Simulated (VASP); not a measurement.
# Ga24HN24F in VASP: relaxation of the atoms with PBE+D3(BJ)

Aim: the relaxation of the atoms of Ga24HN24F with PBE+D3(BJ).

Program: VASP 6.6.1. These are calculated values, not measurements. Logs are shortened: lines on timing, memory, paths and dates and some standing lists are left out, and cuts for length are marked.

### Step 1. The structure

The cell holds a slab with vacuum, 50 atoms: a = 9.567 Å, b = 10.370 Å, c = 19.182 Å, α = 90.00°, β = 90.00°, γ = 90.00°.

The cell was built by a generator and needn't be a form met in nature.

### Step 2. Relaxation of the atoms, PBE+D3(BJ)

The input, INCAR:

```
  PREC = Accurate
  ENCUT = 400
  EDIFF = 1E-7
  ISMEAR = 0
  SIGMA = 0.05
  LREAL = Auto
  LASPH = True
  NELM = 100
  ALGO = Fast
  ISIF = 2
  LWAVE = False
  LCHARG = False
  GGA = PE
  IVDW = 12
  IBRION = 2
  NSW = 120
  EDIFFG = -0.03
  ISYM = 0
```

The input, KPOINTS:

```
regular mesh
0
Gamma
  1 1 1
```

The input, POSCAR:

```
Ga24HN24F
1.0
    9.5670000000      0.0000000000      0.0000000000
    0.0000000000     10.3700000000      0.0000000000
    0.0000000000      0.0000000000     19.1823400169
Ga N F H
24 24 1 1
Selective dynamics
Direct
    0.1666666667      0.0000000000      0.1303282080  F F F
    0.0000000000      0.2500000000      0.1783194856  F F F
    0.0000000000      0.0000000000      0.2743020407  T T T
    0.1666666667      0.2500000000      0.3222933183  T T T
    0.1666666667      0.5000000000      0.1303282080  F F F
    0.0000000000      0.7500000000      0.1783194856  F F F
    0.0000000000      0.5000000000      0.2743020407  T T T
    0.1666666667      0.7500000000      0.3222933183  T T T
    0.5000000000      0.0000000000      0.1303282080  F F F
    0.3333333333      0.2500000000      0.1783194856  F F F
    0.3333333333      0.0000000000      0.2743020407  T T T
    0.5000000000      0.2500000000      0.3222933183  T T T
    0.5000000000      0.5000000000      0.1303282080  F F F
    0.3333333333      0.7500000000      0.1783194856  F F F
    0.3333333333      0.5000000000      0.2743020407  T T T
    0.5000000000      0.7500000000      0.3222933183  T T T
    0.8333333333      0.0000000000      0.1303282080  F F F
    0.6666666667      0.2500000000      0.1783194856  F F F
    0.6666666667      0.0000000000      0.2743020407  T T T
    0.8333333333      0.2500000000      0.3222933183  T T T
    0.8333333333      0.5000000000      0.1303282080  F F F
    0.6666666667      0.7500000000      0.1783194856  F F F
    0.6666666667      0.5000000000      0.2743020407  T T T
    0.8333333333      0.7500000000      0.3222933183  T T T
    0.1666666667      0.1885000000      0.1303282080  F F F
    0.0000000000      0.4385000000      0.1783194856  F F F
    0.0000000000      0.1885000000      0.2743020407  T T T
    0.1666666667      0.4385000000      0.3222933183  T T T
    0.1666666667      0.6885000000      0.1303282080  F F F
    0.0000000000      0.9385000000      0.1783194856  F F F
    0.0000000000      0.6885000000      0.2743020407  T T T
    0.1666666667      0.9385000000      0.3222933183  T T T
    0.5000000000      0.1885000000      0.1303282080  F F F
    0.3333333333      0.4385000000      0.1783194856  F F F
    0.3333333333      0.1885000000      0.2743020407  T T T
    0.5000000000      0.4385000000      0.3222933183  T T T
    0.5000000000      0.6885000000      0.1303282080  F F F
    0.3333333333      0.9385000000      0.1783194856  F F F
    0.3333333333      0.6885000000      0.2743020407  T T T
    0.5000000000      0.9385000000      0.3222933183  T T T
    0.8333333333      0.1885000000      0.1303282080  F F F
    0.6666666667      0.4385000000      0.1783194856  F F F
    0.6666666667      0.1885000000      0.2743020407  T T T
    0.8333333333      0.4385000000      0.3222933183  T T T
    0.8333333333      0.6885000000      0.1303282080  F F F
    0.6666666667      0.9385000000      0.1783194856  F F F
    0.6666666667      0.6885000000      0.2743020407  T T T
    0.8333333333      0.9385000000      0.3222933183  T T T
    0.5000000000      0.7500000000      0.4090762655  T T T
    0.5000000000      0.9385000000      0.3754672272  T T T
```

Potentials or basis: VASP PAW PBE potentials, release 64 (Ga_d, N, F, H).

The run is started by

```sh
$ cat potpaw_PBE.64/Ga_d/POTCAR potpaw_PBE.64/N/POTCAR potpaw_PBE.64/F/POTCAR potpaw_PBE.64/H/POTCAR > POTCAR
$ mpirun -np 8 vasp_gam > vasp.out
```

OUTCAR:

```text
PREC = Accurate
   ENCUT = 400
   EDIFF = 1E-7
   ISMEAR = 0
   LREAL = Auto
   LASPH = True
   NELM = 100
   ISIF = 2
   GGA = PE
   IVDW = 12
   IBRION = 2
   NSW = 120
   EDIFFG = -0.03
   ISYM = 0
 IVDW          = 12

 ion  position               nearest neighbor table
   1  0.167  0.000  0.130-  38 1.95  30 1.95  25 1.95
   2  0.000  0.250  0.178-  27 1.95  25 1.95  41 1.95  26 1.95
   3  0.000  0.000  0.274-  30 1.95  32 1.95  48 1.95  27 1.95
   4  0.167  0.250  0.322-  35 1.95  27 1.95  28 1.95
   5  0.167  0.500  0.130-  34 1.95  26 1.95  29 1.95
   6  0.000  0.750  0.178-  31 1.95  29 1.95  45 1.95  30 1.95
   7  0.000  0.500  0.274-  26 1.95  28 1.95  44 1.95  31 1.95
   8  0.167  0.750  0.322-  39 1.95  31 1.95  32 1.95
   9  0.500  0.000  0.130-  38 1.95  46 1.95  33 1.95
  10  0.333  0.250  0.178-  35 1.95  25 1.95  33 1.95  34 1.95
  11  0.333  0.000  0.274-  38 1.95  32 1.95  40 1.95  35 1.95
  12  0.500  0.250  0.322-  35 1.95  43 1.95  36 1.95
  13  0.500  0.500  0.130-  34 1.95  42 1.95  37 1.95
  14  0.333  0.750  0.178-  39 1.95  29 1.95  37 1.95  38 1.95
  15  0.333  0.500  0.274-  34 1.95  28 1.95  36 1.95  39 1.95
  16  0.500  0.750  0.322-  49 1.66  47 1.95  39 1.95  40 1.95
  17  0.833  0.000  0.130-  46 1.95  30 1.95  41 1.95
[... 16 lines left out ...]
  34  0.333  0.438  0.178-  15 1.95   5 1.95  13 1.95  10 1.95
  35  0.333  0.188  0.274-  10 1.95   4 1.95  12 1.95  11 1.95
  36  0.500  0.438  0.322-  15 1.95  23 1.95  12 1.95
  37  0.500  0.688  0.130-  14 1.95  22 1.95  13 1.95
  38  0.333  0.938  0.178-  11 1.95   1 1.95   9 1.95  14 1.95
  39  0.333  0.688  0.274-  14 1.95   8 1.95  16 1.95  15 1.95
  40  0.500  0.938  0.322-  50 1.02  19 1.95  11 1.95  16 1.95
  41  0.833  0.188  0.130-  18 1.95   2 1.95  17 1.95
  42  0.667  0.438  0.178-  23 1.95  21 1.95  13 1.95  18 1.95
  43  0.667  0.188  0.274-  18 1.95  20 1.95  12 1.95  19 1.95
  44  0.833  0.438  0.322-  23 1.95   7 1.95  20 1.95
  45  0.833  0.688  0.130-  22 1.95   6 1.95  21 1.95
  46  0.667  0.938  0.178-  19 1.95  17 1.95   9 1.95  22 1.95
  47  0.667  0.688  0.274-  22 1.95  24 1.95  16 1.95  23 1.95
  48  0.833  0.938  0.322-  19 1.95   3 1.95  24 1.95
  49  0.500  0.750  0.409-  16 1.66
  50  0.500  0.938  0.375-  40 1.02

IMPORTANT INFORMATION: All symmetrisations will be switched off!
NOSYMM: (Re-)initialisation of all symmetry stuff for point group C_1.

----------------------------------------------------------------------------------------

                                     Primitive cell

  volume of cell :    1903.0759

  direct lattice vectors                    reciprocal lattice vectors
     9.567000000  0.000000000  0.000000000     0.104525975  0.000000000  0.000000000
     0.000000000 10.370000000  0.000000000     0.000000000  0.096432015  0.000000000
     0.000000000  0.000000000 19.182340017     0.000000000  0.000000000  0.052131283

  length of vectors
     9.567000000 10.370000000 19.182340017     0.104525975  0.096432015  0.052131283

  position of ions in fractional coordinates (direct lattice)
     0.166666667  0.000000000  0.130328208
     0.000000000  0.250000000  0.178319486
     0.000000000  0.000000000  0.274302041
     0.166666667  0.250000000  0.322293318
     0.166666667  0.500000000  0.130328208
     0.000000000  0.750000000  0.178319486
[... 156 lines left out ...]
   NELECT =     440.0000    total number of electrons
   NUPDOWN=      -1.0000    fix difference up-down
   EMIN   =  10.00;   EMAX   =-10.00  energy-range for DOS
   EFERMI =   0.00;   METHOD = LEGACY
   ISMEAR =     0;   SIGMA  =   0.05  broadening in eV -4-tet -1-fermi 0-gaus
   EFERMI_NEDOS =   21; number of points for ismear=-14 and -15
   IALGO  =     68    algorithm
   IMIX   =      4    mixing-type and parameters
     AMIX     =   0.40;   BMIX     =  1.00
     AMIX_MAG =   1.60;   BMIX_MAG =  1.00
  volume/ion in A,a.u.               =      38.06       256.85
  Fermi-wavevector in a.u.,A,eV,Ry     =   1.004786  1.898771 13.736380  1.009595
  Thomas-Fermi vector in A             =   2.137424
   LORBIT       =      0    0 simple, 1 ext, 2 COOP (PROOUT), +10 PAW based schemes
   GGA     = PE    functional components
   LHFCALC =     F    Hartree Fock is set to
   AEXX    =    0.0000 exact exchange contribution
   IVDW    =    12    specifies the selected vdW correction
   LEPSILON=     F    determine dielectric tensor
   LRPA    =     F    only Hartree local field effects (RPA)
 conjugate gradient relaxation of ions
 non-spin polarized calculation
 RMM-DIIS sequential band-by-band and
 Gauss-broadening in eV      SIGMA  =   0.05
  energy-cutoff  :      400.00
  volume of cell :     1903.08
 maximum number of plane-waves:     17267
 NGX is ok and might be reduce to    64
   NGX = 31   NGY = 33   NGZ = 63

--------------------------------------- Ionic step        1  -------------------------------------------

 number of electron     439.9999838 magnetization

 Free energy of the ion-electron system (eV)
  ---------------------------------------------------
  ext. energy  EPLUGINS =         0.00000000
  ---------------------------------------------------
  free energy    TOTEN  =      -275.99263653 eV

  energy without entropy =     -275.99263650  energy(sigma->0) =     -275.99263651

------------------------ aborting loop because EDIFF is reached ----------------------------------------

 Edisp (eV)   -7.75524

 E8    (eV) :    -3.2642
[... 249 lines left out ...]
  FREE ENERGIE OF THE ION-ELECTRON SYSTEM (eV)
  ---------------------------------------------------
  free  energy   TOTEN  =      -285.6689538338 eV

  energy  without entropy=     -285.6689538338  energy(sigma->0) =     -285.66895383

[... ionic steps 4 to 34 ...]

--------------------------------------- Ionic step       35  -------------------------------------------

 number of electron     439.9999970 magnetization

------------------------ aborting loop because EDIFF is reached ----------------------------------------
[... 171 lines left out ...]
--------------------------------------- Ionic step       37  -------------------------------------------

 number of electron     439.9999974 magnetization

 Free energy of the ion-electron system (eV)
  ---------------------------------------------------
  ext. energy  EPLUGINS =         0.00000000
  ---------------------------------------------------
  free energy    TOTEN  =      -279.17114581 eV

  energy without entropy =     -279.17114581  energy(sigma->0) =     -279.17114581

 E-fermi :  -1.7681     XC(G=0):  -4.2428

 val. band max:       -2.0646745616   @ k =   0.0000   0.0000   0.0000
 cond. band min:      -1.3150259039   @ k =   0.0000   0.0000   0.0000
 fundamental gap:      0.7496486577
 Fermi energy:        -1.7681029206

 k-point     1 :       0.0000    0.0000    0.0000
  band No.  band energies     occupation
      1     -23.9745      2.00000
      2     -18.4380      2.00000
      3     -18.1732      2.00000
      4     -18.0009      2.00000
      5     -17.9705      2.00000
      6     -17.9055      2.00000
[... 224 lines left out ...]
    231       1.0720      0.00000
    232       2.1988      0.00000
 [bands above 232 left out]

------------------------ aborting loop because EDIFF is reached ----------------------------------------

 Edisp (eV)   -7.76039

 E8    (eV) :    -3.2693
[... 73 lines left out ...]
  FREE ENERGIE OF THE ION-ELECTRON SYSTEM (eV)
  ---------------------------------------------------
  free  energy   TOTEN  =      -286.9315398656 eV

  energy  without entropy=     -286.9315398656  energy(sigma->0) =     -286.93153987

 reached required accuracy - stopping structural energy minimisation
```

It took 59 min on 8 MPI ranks of Intel Xeon Platinum 8488C (Sapphire Rapids), shared host; peak memory 0.45 GiB.

Results:

```
Free energy                : -286.9315 eV
Energy gained by relaxing  : 63.7 meV/atom
Ionic steps                : 37
Band gap on the k mesh     : 0.75 eV, direct
Dispersion energy per atom : -0.155 eV
```

Step by step:
| step | energy change (eV) | largest force (eV/Å) | pressure (GPa) |
| --- | --- | --- | --- |
| 1 | 0.0000 | 4.5424 | -1.56 |
| 2 | -1.8899 | 3.9248 | -1.46 |
| 3 | -1.9211 | 3.4020 | -1.53 |
| 4 | -2.6399 | 3.8389 | -1.03 |
| 5 | -2.6632 | 2.8182 | -1.12 |
| 6 | -2.6340 | 3.3963 | -0.87 |
| 7 | -2.9113 | 2.4802 | -1.03 |
| 8 | -2.9912 | 2.4777 | -0.96 |
| 9 | -3.0002 | 2.4784 | -0.98 |
| 10 | -3.0468 | 2.4716 | -1.01 |
| 11 | -3.0486 | 2.4699 | -1.01 |
| 12 | -3.0845 | 2.4729 | -1.02 |
| 13 | -3.0959 | 2.4756 | -1.03 |
| 14 | -3.1166 | 2.4763 | -1.04 |
| 15 | -3.1191 | 2.4767 | -1.04 |
| 16 | -3.1317 | 2.4747 | -1.07 |
| 17 | -3.1327 | 2.4740 | -1.07 |
| 18 | -3.1417 | 2.4710 | -1.08 |
| 19 | -3.1492 | 2.4649 | -1.08 |
| 20 | -3.1575 | 2.4646 | -1.08 |
| 21 | -3.1621 | 2.4642 | -1.08 |
| 22 | -3.1694 | 2.4637 | -1.06 |
| 23 | -3.1697 | 2.4636 | -1.06 |
| 24 | -3.1755 | 2.4607 | -1.07 |
| 25 | -3.1757 | 2.4600 | -1.08 |
| 26 | -3.1792 | 2.4557 | -1.08 |
| 27 | -3.1800 | 2.4524 | -1.09 |
| 28 | -3.1816 | 2.4516 | -1.09 |
| 29 | -3.1816 | 2.4515 | -1.09 |
| 30 | -3.1823 | 2.4522 | -1.09 |
| 31 | -3.1823 | 2.4524 | -1.09 |
| 32 | -3.1827 | 2.4530 | -1.10 |
| 33 | -3.1828 | 2.4531 | -1.10 |
| 34 | -3.1832 | 2.4530 | -1.10 |
| 35 | -3.1834 | 2.4528 | -1.09 |
| 36 | -3.1834 | 2.4528 | -1.09 |
| 37 | -3.1837 | 2.4524 | -1.09 |

Final structure:
```yaml
crystal:
  lattice:
    - [9.56700, 0.00000, 0.00000]
    - [0.00000, 10.37000, 0.00000]
    - [0.00000, 0.00000, 19.18234]
  atoms:
    - { symbol: Ga, position: [0.16667, 0.00000, 0.13033] }
    - { symbol: Ga, position: [0.00000, 0.25000, 0.17832] }
    - { symbol: Ga, position: [0.00000, 0.00299, 0.28297] }
    - { symbol: Ga, position: [0.16684, 0.26829, 0.31148] }
    - { symbol: Ga, position: [0.16667, 0.50000, 0.13033] }
    - { symbol: Ga, position: [0.00000, 0.75000, 0.17832] }
    - { symbol: Ga, position: [0.00000, 0.50391, 0.28208] }
    - { symbol: Ga, position: [0.16829, 0.76613, 0.31212] }
    - { symbol: Ga, position: [0.50000, 0.00000, 0.13033] }
    - { symbol: Ga, position: [0.33333, 0.25000, 0.17832] }
    - { symbol: Ga, position: [0.32884, 0.00272, 0.27798] }
    - { symbol: Ga, position: [0.50000, 0.26971, 0.31029] }
    - { symbol: Ga, position: [0.50000, 0.50000, 0.13033] }
    - { symbol: Ga, position: [0.33333, 0.75000, 0.17832] }
    - { symbol: Ga, position: [0.33274, 0.50656, 0.28149] }
    - { symbol: Ga, position: [0.50000, 0.75194, 0.32781] }
    - { symbol: Ga, position: [0.83333, 0.00000, 0.13033] }
    - { symbol: Ga, position: [0.66667, 0.25000, 0.17832] }
    - { symbol: Ga, position: [0.67116, 0.00273, 0.27798] }
    - { symbol: Ga, position: [0.83316, 0.26829, 0.31148] }
    - { symbol: Ga, position: [0.83333, 0.50000, 0.13033] }
    - { symbol: Ga, position: [0.66667, 0.75000, 0.17832] }
    - { symbol: Ga, position: [0.66726, 0.50656, 0.28149] }
    - { symbol: Ga, position: [0.83171, 0.76613, 0.31212] }
    - { symbol: N, position: [0.16667, 0.18850, 0.13033] }
    - { symbol: N, position: [0.00000, 0.43850, 0.17832] }
    - { symbol: N, position: [0.00000, 0.18872, 0.28132] }
    - { symbol: N, position: [0.16702, 0.44263, 0.32216] }
    - { symbol: N, position: [0.16667, 0.68850, 0.13033] }
    - { symbol: N, position: [0.00000, 0.93850, 0.17832] }
    - { symbol: N, position: [0.00000, 0.68962, 0.28148] }
    - { symbol: N, position: [0.16746, 0.94183, 0.32300] }
    - { symbol: N, position: [0.50000, 0.18850, 0.13033] }
    - { symbol: N, position: [0.33333, 0.43850, 0.17832] }
    - { symbol: N, position: [0.33361, 0.18791, 0.28137] }
    - { symbol: N, position: [0.50000, 0.44342, 0.32050] }
    - { symbol: N, position: [0.50000, 0.68850, 0.13033] }
    - { symbol: N, position: [0.33333, 0.93850, 0.17832] }
    - { symbol: N, position: [0.33534, 0.69221, 0.27969] }
    - { symbol: N, position: [0.50000, 0.94036, 0.32068] }
    - { symbol: N, position: [0.83333, 0.18850, 0.13033] }
    - { symbol: N, position: [0.66667, 0.43850, 0.17832] }
    - { symbol: N, position: [0.66639, 0.18791, 0.28137] }
    - { symbol: N, position: [0.83298, 0.44263, 0.32216] }
    - { symbol: N, position: [0.83333, 0.68850, 0.13033] }
    - { symbol: N, position: [0.66667, 0.93850, 0.17832] }
    - { symbol: N, position: [0.66466, 0.69221, 0.27969] }
    - { symbol: N, position: [0.83254, 0.94183, 0.32300] }
    - { symbol: F, position: [0.50000, 0.72364, 0.42066] }
    - { symbol: H, position: [0.50000, 0.97101, 0.37168] }
```

Caveat: the cutoff is under 1.25 times the usual one of these potentials, so pressure, stress and relaxed cells hold a basis-set (Pulay) error.
